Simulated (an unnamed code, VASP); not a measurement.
# Cross-check of CuF between VASP and the unnamed code

One calculation is typed for both programs; each brings its own data sets and cutoff. How far apart do they land? The cell is generated by rule, not measured, and may not be a known phase. The cell is taken from a series of runs on this material, whose earlier steps may have relaxed or scaled it; both programs get it as it stands.

Calculated with the unnamed code; plane waves, with VASP 6.6.1 beside it; single point at PBEsol.

The structure was built from a prototype and need not be the compound's stable phase.

### Step 1. Starting point

It takes space group Cc (No. 9, monoclinic). Conventional cell: a = 2.753 Å, b = 4.769 Å, c = 6.752 Å, α = 90.00°, β = 90.00°, γ = 90.00°. Nearest to Cu lie 4 F at 1.91 to 2.29 Å. F has 4 Cu at 1.91 to 2.29 Å nearest. Farther neighbours and most contacts between anions are not listed.

### Step 2. The unnamed code: single point, PBEsol

The unnamed code runs on its default PAW (the set named soft_2) files.

With cell and atoms fixed, the geometry can't cause a difference; cores, projectors, grids and the points listed under the comparison can.

File input.yaml:

```yaml
crystal:
  lattice:
    - [2.7533824351, -2.4657e-06, 0.0]
    - [-1.3766890822, 2.384500368, 0.0]
    - [0.0, 0.0, 6.7521585394]
  atoms:
    - { symbol: Cu, position: [0.3485349711, 0.6818683044, 0.047034047] }
    - { symbol: Cu, position: [0.6818683044, 0.3485349711, 0.547034047] }
    - { symbol: F, position: [0.2824867825, 0.6158201158, 0.327965953] }
    - { symbol: F, position: [0.6158201158, 0.2824867825, 0.827965953] }
kpoints:
  mp_grid: { grid: [15, 15, 6] }
hamiltonian:
  xc: pbesol
scf:
  occupations: { method: methfessel_paxton, width: 0.15 }
output:
  forces: true
  stress: true
  eigenvalues: true
```

Command:

```sh
$ dft run input.yaml --threads 4 --pin off --max-ram 7168MiB --backend cpu --events-out ev --progress --plain --runs-dir out
```

Numbers of over 12 decimals in the logs are rounded to 6 here.

What it wrote:

```text
Engine: dft, aarch64-unknown-linux-gnu
Pseudopotentials: kind: paw
Pseudopotential: Cu, paw, valence charge 19, recommended cutoff 420 eV (normal), Cu.paw
Pseudopotential: F, paw, valence charge 7, recommended cutoff 420 eV (normal), F.paw
Functional definition: PBEsol
  exchange = pbesol_x
  correlation = pbesol_c
Crystal: 4 atoms, lattice volume = 44.331 Å³
Basis set: ecut = 420 eV, 857 PW (Γ), exchange–correlation on 40×40×96 points (8 copies of the dense FFT grid, shifted against one another)
Bands: 32, of which v1, the nominal top of the filled ones, is band 26 counted from 1 (25 counted from 0)
Symmetry: 2 space group operations
Space group: Cc (ITA 9), of the structure as read, at distance tolerance 3.5e-5 Å
k-points: 368 of 1350 (time reversal used)
Non-local potential: Cu, projectors of the file, l = 0: 3, l = 1: 2, l = 2: 3, l = 3: 1
Non-local potential: F, projectors of the file, l = 0: 2, l = 1: 2, l = 2: 1
PAW form: soft (Blöchl's): semilocal exchange-correlation on the pseudo side does not see the compensation charge
PAW frozen core: Cu, regenerated for the run's functional, and the local potential with it (the file was generated under x = pbe(κ = 0.804, μ = 0.219515), c = pbe(β = 0.066725))
PAW frozen core: F, regenerated for the run's functional, and the local potential with it (the file was generated under x = pbe(κ = 0.804, μ = 0.219515), c = pbe(β = 0.066725))
PAW one-centre angular grid: Cu, 590 points (default); XC on 64 Gauss nodes
PAW one-centre angular grid: F, 110 points (default); XC on 64 Gauss nodes
Initial density: superposition of atomic densities (neutral atoms: chi_scale 0, normalization atom), corrected by the library's trained network
Initial wavefunctions: pseudopotential atomic-orbital guess
Functional: x = pbesol(κ = 0.804, μ = 0.123457), c = pbesol(β = 0.046)
SCF iter   1: F=—  HF=-14776.293991 eV  |F-HF|=—  |Δ(HF+E_count)|=         —  Δρ=2.27e-2  dr2=1.44e-1  ethr=1.77e-3  ⟨swp⟩=5.0  Hψ=41280  notcnv=0
preconditioner: auto → LDOS  [metal: Δε(μ)=0.051 eV  Ē_g=13.255 eV  σ=0.150 eV  W_gap=0.27  n_scr=24 (ndim 8)  ℏωp=33.5 eV  f_vac=0.034  D(μ)=1.18/eV (n_scr^D=4)  β→1.0]
SCF iter   2: F=—  HF=-14776.447738 eV  |F-HF|=—  |Δ(HF+E_count)|=   1.54e-1  S|Δr|=    0.00e0  Δρ=5.30e-2  dr2=6.84e-1  ethr=2.77e-4  ⟨swp⟩=2.0  Hψ=25872  notcnv=0  defer=624  recentre
SCF iter   3: F=—  HF=-14776.254605 eV  |F-HF|=—  |Δ(HF+E_count)|=   1.93e-1  S|Δr|=    0.00e0  Δρ=4.84e-3  dr2=6.43e-3  ethr=2.77e-4  ⟨swp⟩=2.0  Hψ=22304  notcnv=0  defer=624
SCF iter   4: F=—  HF=-14776.252749 eV  |F-HF|=—  |Δ(HF+E_count)|=   1.86e-3  S|Δr|=    0.00e0  Δρ=1.13e-3  dr2=4.03e-4  ethr=1.24e-5  ⟨swp⟩=2.0  Hψ=18387  notcnv=0  defer=567
SCF iter   5: F=—  HF=-14776.252711 eV  |F-HF|=—  |Δ(HF+E_count)|=   3.77e-5  S|Δr|=    0.00e0  Δρ=1.81e-4  dr2=5.74e-6  ethr=7.76e-7  ⟨swp⟩=2.1  Hψ=14512  notcnv=0  defer=567
SCF iter   6: F=—  HF=-14776.252632 eV  |F-HF|=—  |Δ(HF+E_count)|=   7.91e-5  S|Δr|=    0.00e0  Δρ=1.94e-5  dr2=6.42e-8  ethr=1.92e-10  ⟨swp⟩=8.0  Hψ=60134  notcnv=0
SCF iter   7: F=-14776.252632 eV  HF=-14776.252632 eV  |F-HF|=4.18e-10  |Δ(HF+E_count)|=   3.88e-8  S|Δr|=    0.00e0  Δρ=4.31e-6  dr2=4.09e-9  ethr=1.24e-10  ⟨swp⟩=2.5  Hψ=40423  notcnv=0
SCF 1 converged in 7 iterations: F = -14776.252632 eV  dr2 = 4.09e-9
  greatest PAW one-centre occupation: 1.000 electrons in one spin orbital (limit 2), on the Cu atom at site 1 (counted from 0), in its partial waves of l = 0
SCF converged after 7 iterations
Stability not checked: this state was not tested for a lower state beside it, because cold or Methfessel-Paxton smearing, or corrected tetrahedra, fill the levels in a way that the test cannot read (fill_not_monotonic; see scf.lower_state_search)
Free energy (F): -14776.252632 eV
Harris-Foulkes:  -14776.252632 eV  (|F-HF|=4.18e-10)
Internal energy: -14776.260940 eV  (E = F + TS)
E sigma→0 (E₀):  -14776.254709 eV
Entropy (-TS):   0.008308 eV (2.077 meV/atom)
Fermi energy:    10.007283 eV
Step filling:    the computed levels leave a gap of 0.0666 eV = 0.4 smearing widths at the electron count; against every level under it full and every level over it empty, smearing changes F+E_penalty+E_count by +4.209 meV and its σ→0 estimate by +2.132 meV
--- Per-component energies (eV) ---
  E_band       = -931.097338
  E_kinetic    = 1009.662849
  E_local      = -10379.663124  (includes V_loc(G=0)·N_el)
  E_nonlocal   = 959.352856
  E_hartree    = 4488.345106
  E_xc         = -329.357049
  E_vxc        = -425.822699  (∫ρ·V_xc dr)
  E_paw        = -3662.200461  (= ΣΔE_a)
  E_vpaw       = -1071.315336  (= ΣTr[D̂ρ^β])
  E_aug_tail   = 0.004607  (compensation charges beyond the density's cutoff)
  E_ewald      = -6862.903012
  E_core_change = 0.497290  (= ΣΔE_core)
  E_smearing   = 0.008308  (= −TS)
  E_closure    = -0.000000  (closes the sum)
  Σ components = -14776.252632   (vs F -14776.252632, Δ=0.00e0)
--- Forces (eV/Å), atoms counted from 1 ---
  atom   1  Cu    -0.02812102     0.03058638     0.10901256
  atom   2  Cu     0.04054908    -0.00906040     0.10901256
  atom   3  F     -0.00450190    -0.01174588    -0.10895902
  atom   4  F     -0.00792129    -0.00977169    -0.10895902
  max |Σ_I F_I| component: 1.07e-4 eV/Å
--- Stress (GPa, compression-positive) ---
        0.360229      -0.012545       0.410751
       -0.012545       0.345743       0.711440
        0.410752       0.711442      -0.504051
  P = ⅓ Tr σ = 0.0673 GPa (0.673 kbar)
--- Band table (eV; the first three rows and the last of 368) ---
  k-point 0: bands = [... 22 lower, 9.0475, 9.0606, 9.5284, 9.6058, 10.0261, 13.2287, 15.7681, 21.5724, ... 2 higher]
  k-point 1: bands = [... 22 lower, 9.0774, 9.0847, 9.5093, 9.5856, 10.1550, 12.7924, 16.2615, 20.8572, ... 2 higher]
  k-point 2: bands = [... 22 lower, 9.1360, 9.1377, 9.4808, 9.5345, 10.5374, 11.9666, 17.2743, 19.6604, ... 2 higher]
  k-point 367: bands = [... 22 lower, 9.4448, 9.4448, 9.6979, 9.6979, 13.7771, 13.7771, 17.1590, 17.1590, ... 2 higher]
```

Wall time 11 s (4 threads of Arm Neoverse V2, shared host).

The run ends at a pressure of 0.07 GPa, with forces up to 0.12 eV/Å.

### Step 3. VASP: single point, PBEsol

The same cell, functional, mesh and smearing now go to VASP, with its own data sets and cutoff.

Lines of VASP's logs that name or quote its potential files are left out.

File INCAR:

```
SYSTEM = CuF
PREC = Accurate
ENCUT = 600
EDIFF = 1E-06
NELM = 120
ISMEAR = 1
SIGMA = 0.15
LREAL = .FALSE.
ALGO = Normal
GGA = PS
NBANDS = 24
LASPH = .TRUE.
LORBIT = 11
LWAVE = .FALSE.
LCHARG = .FALSE.
ISIF = 2
GGA_COMPAT = .FALSE.
KPAR = 2
```

File POSCAR:

```
CuF
1.0
    2.7533824351     -0.0000024657      0.0000000000
   -1.3766890822      2.3845003680      0.0000000000
    0.0000000000      0.0000000000      6.7521585394
Cu F
2 2
Direct
    0.3485349711      0.6818683044      0.0470340470
    0.6818683044      0.3485349711      0.5470340470
    0.2824867825      0.6158201158      0.3279659530
    0.6158201158      0.2824867825      0.8279659530
```

File KPOINTS:

```
Automatic mesh
0
Gamma
15 15 6
0 0 0
```

PAW data sets: Cu and F (PBE family, release 64).

Command:

```sh
$ mpirun -np 2 vasp_std
```

What it wrote:

```text
[banner, memory and clock lines left out]
running    2 mpi-ranks, on    1 nodes
 distrk:  each k-point on    1 cores,    2 groups
 distr:  one band on    1 cores,    1 groups

 POSCAR found type information on POSCAR CuF
 POSCAR found :  2 types and       4 ions
|                                                                             |
|               ----> ADVICE to this user running VASP <----                  |
|                                                                             |
|     You enforced a specific xc type in the INCAR file but a different       |
|     [... a line on the potential file left out ...]
|     I HOPE YOU KNOW WHAT YOU ARE DOING!                                     |
|                                                                             |

 LDA part: xc-table for (Slater+PW92), standard interpolation
 POSCAR, INCAR and KPOINTS ok, starting setup
 FFT: planning ... GRIDC
 FFT: planning ... GRID_SOFT
 FFT: planning ... GRID
 WAVECAR not read
 entering main loop
       N       E                     dE             d eps       ncg     rms          rms(c)
DAV:   1     0.367214838210E+03    0.36721E+03   -0.19581E+04 18168   0.263E+03
DAV:   2     0.283848854431E+02   -0.33883E+03   -0.31971E+03 17992   0.464E+02
DAV:   3    -0.169940340094E+02   -0.45379E+02   -0.43981E+02 22888   0.193E+02
DAV:   4    -0.182402126916E+02   -0.12462E+01   -0.12436E+01 21432   0.332E+01
DAV:   5    -0.182576123834E+02   -0.17400E-01   -0.17397E-01 23280   0.350E+00    0.108E+01
DAV:   6    -0.172480792495E+02    0.10095E+01   -0.18079E+01 26024   0.952E+01    0.809E+00
DAV:   8    -0.160388037847E+02    0.19626E-03   -0.44002E-01 27264   0.605E+00    0.899E-01
DAV:   9    -0.160230450422E+02    0.15759E-01   -0.24581E-02 24408   0.271E+00    0.285E-01
DAV:  10    -0.160222474846E+02    0.79756E-03   -0.10400E-02 27536   0.202E+00    0.124E-01
DAV:  11    -0.160220560924E+02    0.19139E-03   -0.83506E-04 27112   0.660E-01    0.240E-02
DAV:  12    -0.160220656936E+02   -0.96012E-05   -0.96569E-05 22472   0.101E-01    0.103E-02
DAV:  13    -0.160220650124E+02    0.68120E-06   -0.86719E-06 23992   0.421E-02
   1 F= -.16022065E+02 E0= -.16024835E+02  d E =0.831076E-02
```

Hardware: 2 MPI ranks of Intel Xeon 6975P-C (Granite Rapids), shared host.

Parts of OUTCAR (step 3):

```text
ion  position               nearest neighbor table
   1  0.349  0.682  0.047-   3 1.91   4 2.06   4 2.18   4 2.29
   2  0.682  0.349  0.547-   4 1.91   3 2.06   3 2.18   3 2.29
   3  0.282  0.616  0.328-   1 1.91   2 2.06   2 2.18   2 2.29
   4  0.616  0.282  0.828-   2 1.91   1 2.06   1 2.18   1 2.29

  LATTYP: Found a hexagonal cell.
 ALAT       =     2.7533824351
 C/A-ratio  =     2.4523140895

 Subroutine GETGRP returns: Found  2 space group operations
 (whereof  1 operations were pure point group operations)

The static configuration has the point symmetry C_1 .
 The point group associated with its full space group is C_1h.

 Found    368 irreducible k-points:

   k-points           NKPTS =    368   k-points in BZ     NKDIM =    368   number of bands    NBANDS=     24

   dimension x,y,z NGX =    24 NGY =   24 NGZ =   54
   dimension x,y,z NGXF=    48 NGYF=   48 NGZF=  108

   ENCUT  =  600.0 eV  44.10 Ry    6.64 a.u.   5.50  5.50 13.49*2*pi/ulx,y,z

   NELECT =      36.0000    total number of electrons

 k-points in reciprocal lattice and weights: Automatic mesh
   0.00000000  0.00000000  0.00000000       0.001
   0.06666667 -0.00000000  0.00000000       0.003
  -0.06666667  0.06666667  0.00000000       0.001
   0.13333333 -0.00000000  0.00000000       0.003
  -0.13333333  0.13333333  0.00000000       0.001
   0.20000000 -0.00000000  0.00000000       0.003
  -0.20000000  0.20000000  0.00000000       0.001
   0.26666667 -0.00000000  0.00000000       0.003
  -0.26666667  0.26666667  0.00000000       0.001
[...]
0.40000000  0.33333333  0.50000000       0.003
   0.33333333  0.33333333  0.50000000       0.001

 average (electrostatic) potential at core
       1 -65.6860       2 -65.6860       3 -75.9522       4 -75.9522

 E-fermi :   3.9908

 k-point     1 :       0.0000    0.0000    0.0000
  band No.  band energies     occupation
    ...
     15       3.0308      2.00000
     16       3.0438      2.00000
     17       3.5138      2.00007
     18       3.5908      2.00107
     19       4.0132      0.74982
     20       7.2257      0.00000
     21       9.7614      0.00000
     22      15.5765      0.00000
     23      17.7321      0.00000
     24      24.2492      0.00000

 k-point     2 :       0.0667   -0.0000    0.0000
  band No.  band energies     occupation
    ...
     14       2.6948      2.00000
     15       3.0109      2.00000
     16       3.0309      2.00000
     17       3.4673      2.00001
     18       3.5933      2.00116
     19       4.1239     -0.01840
     20       7.2440      0.00000
     21       9.9893      0.00000
     22      15.6548      0.00000
     23      17.8124      0.00000
    ...

 k-point     3 :      -0.0667    0.0667    0.0000
  band No.  band energies     occupation
    ...
     14       2.6814      2.00000
     15       2.9997      2.00000
     16       3.0363      2.00000
     17       3.4779      2.00001
     18       3.5747      2.00063
     19       4.1285     -0.02887
     20       7.2462      0.00000
     21       9.9884      0.00000
     22      15.6544      0.00000
     23      17.8143      0.00000
    ...

  Total        0.0477199      0.0473249      0.0273685     -0.0003421      0.1376769      0.0794884
  in kB        1.7246594      1.7103845      0.9891336     -0.0123625      4.9758287      2.8728183
  external PRESSURE =       1.4747258 kB  Pullay stress =       0.0000000 kB

  energy-cutoff  :      600.00
  volume of cell :       44.33
      direct lattice vectors                 reciprocal lattice vectors
     2.753382435 -0.000002466  0.000000000     0.363189837  0.209687316  0.000000000
    -1.376689082  2.384500368  0.000000000     0.000000376  0.419375283  0.000000000
     0.000000000  0.000000000  6.752158539     0.000000000  0.000000000  0.148100788

 POSITION                                       TOTAL-FORCE (eV/Angst)
 -----------------------------------------------------------------------------------
      0.02093      1.62591      0.31758        -0.027345      0.022246      0.064032
      1.39762      0.83108      3.69366         0.032938     -0.012559      0.064032
     -0.07000      1.46842      2.21448         0.002632     -0.007978     -0.064032
      1.30669      0.67359      5.59056        -0.008225     -0.001709     -0.064032
 -----------------------------------------------------------------------------------
    total drift:                                0.000222      0.000385     -0.000226

  FREE ENERGIE OF THE ION-ELECTRON SYSTEM (eV)
  ---------------------------------------------------
  free  energy   TOTEN  =       -16.0220650124 eV

  energy  without entropy=      -16.0303757686  energy(sigma->0) =      -16.02483526

 total charge
# of ion       s       p       d       tot
------------------------------------------
    1        0.297   0.245   9.295   9.837
    2        0.297   0.245   9.295   9.837
    3        1.734   4.308   0.000   6.042
    4        1.734   4.308   0.000   6.042
--------------------------------------------------
tot          4.062   9.106  18.589  31.758

[... 3 further parts left out ...]
```

This run has no spin polarisation, although Cu can carry a moment. The gap is read on the k-mesh alone, so it is an upper bound where the band edges lie off the mesh. The gap is under twice the smearing width, so the edge states are partly filled and the run can't tell a small gap from a semimetal. The PAW data sets were made with PBE, which is usual practice but a small mismatch for other functionals. Methfessel-Paxton smearing is not meant for a cell with a gap.

### Step 4. Differences

Known differences besides the PAW data sets themselves: the data sets differ in valence electrons: 52 a cell in the unnamed code, 36 in VASP; the data sets hold 52 valence electrons in the unnamed code (default PAW (the set named soft_2) files) and 36 in VASP; the cutoff is 420 eV in the unnamed code and 600 eV in VASP; the unnamed code makes its cores anew for this functional, VASP keeps those of its PBE data sets. Total energies have different zeros and are not compared.

Both answers:

| quantity | unnamed code | VASP | difference |
| --- | --- | --- | --- |
| pressure (GPa) | 0.07 | 0.15 | -0.08 |

Forces (eV/Å; atoms numbered as in POSCAR):

| atom | unnamed code x, y, z | VASP x, y, z |
| --- | --- | --- |
| Cu1 | -0.028, 0.031, 0.109 | -0.027, 0.022, 0.064 |
| Cu2 | 0.041, -0.009, 0.109 | 0.033, -0.013, 0.064 |
| F3 | -0.005, -0.012, -0.109 | 0.003, -0.008, -0.064 |
| F4 | -0.008, -0.010, -0.109 | -0.008, -0.002, -0.064 |

The forces differ by 26 meV/Å r.m.s., which is 66.2 % of the r.m.s. force of 0.04 eV/Å (both taken over all components).

### Step 5. Looking for the cause

The difference is large enough to ask for its cause, so further runs change the set-up of one program at a time, as the table lists.

| run | r.m.s. force difference (meV/Å) |
| --- | --- |
| as above | 26 |
| VASP with the data sets Cu_sv_GW and F and a cutoff of 700 eV | 6.8 |

### Step 6. The unnamed code: single point, PBEsol

A single point gives forces, pressure and levels at one fixed geometry, so differences don't come from the geometry; what else differs is listed under the comparison.

The cell is taken from a series of runs on this material, whose earlier steps may have relaxed or scaled it; both programs get it as it stands.

input.yaml, the sections that differ from step 2:

```yaml
crystal:
  lattice:
    - [2.7533824351, -2.4657e-06, 0.0]
    - [-1.3766890822, 2.384500368, 0.0]
    - [0.0, 0.0, 6.7521585394]
  atoms:
    - { symbol: Cu, position: [0.3572216212, 0.6905549546, 0.047034047] }
    - { symbol: Cu, position: [0.6905549546, 0.3572216212, 0.547034047] }
    - { symbol: F, position: [0.2534316106, 0.5867649439, 0.327965953] }
    - { symbol: F, position: [0.5867649439, 0.2534316106, 0.827965953] }
# kpoints, hamiltonian, scf, output: as in step 2
```

Command:

```sh
$ dft run input.yaml --threads 4 --pin off --max-ram 7168MiB --backend cpu --events-out ev --progress --plain --runs-dir out
```

What it wrote:

```text
[...]
Crystal: 4 atoms, lattice volume = 44.331 Å³
Basis set: ecut = 420 eV, 857 PW (Γ), exchange–correlation on 40×40×96 points (8 copies of the dense FFT grid, shifted against one another)
Bands: 32, of which v1, the nominal top of the filled ones, is band 26 counted from 1 (25 counted from 0)
Symmetry: 2 space group operations
[...]
k-points: 368 of 1350 (time reversal used)
[...]
k-point 0: bands = [... 22 lower, 9.0295, 9.0614, 9.4296, 9.5907, 10.0167, 13.2711, 15.7514, 21.5859, ... 2 higher]
  k-point 1: bands = [... 22 lower, 9.0400, 9.0658, 9.4297, 9.5796, 10.1584, 12.8348, 16.2443, 20.8587, ... 2 higher]
  k-point 2: bands = [... 22 lower, 9.0590, 9.0726, 9.4527, 9.5474, 10.5638, 12.0104, 17.2542, 19.6479, ... 2 higher]
  k-point 367: bands = [... 22 lower, 9.4111, 9.4111, 9.7270, 9.7270, 13.7704, 13.7704, 17.1787, 17.1787, ... 2 higher]
[key lines of the parts left out:]
SCF converged after 7 iterations
Free energy (F): -14776.252143 eV
Fermi energy:    10.034038 eV
P = ⅓ Tr σ = 0.2297 GPa (2.297 kbar)
```

Run time: 11 s. Hardware: 4 threads of Arm Neoverse V2, shared host.

The run ends at a pressure of 0.23 GPa, with forces up to 0.28 eV/Å.

(Part 1 of 2 ends here.)

[Lines on the potential files, build, host, timing and source positions are cut from VASP's logs without a mark.]

[Logs are printed without paths, hosts, clocks, repeated set-up lines and the standing remarks that a program may print on its own settings, such as how far it seeks lower states.]

[Hosts, paths, dates, database ids (printed as entryN), source tags and the programs' standing remarks are cut or masked in the printed files.]
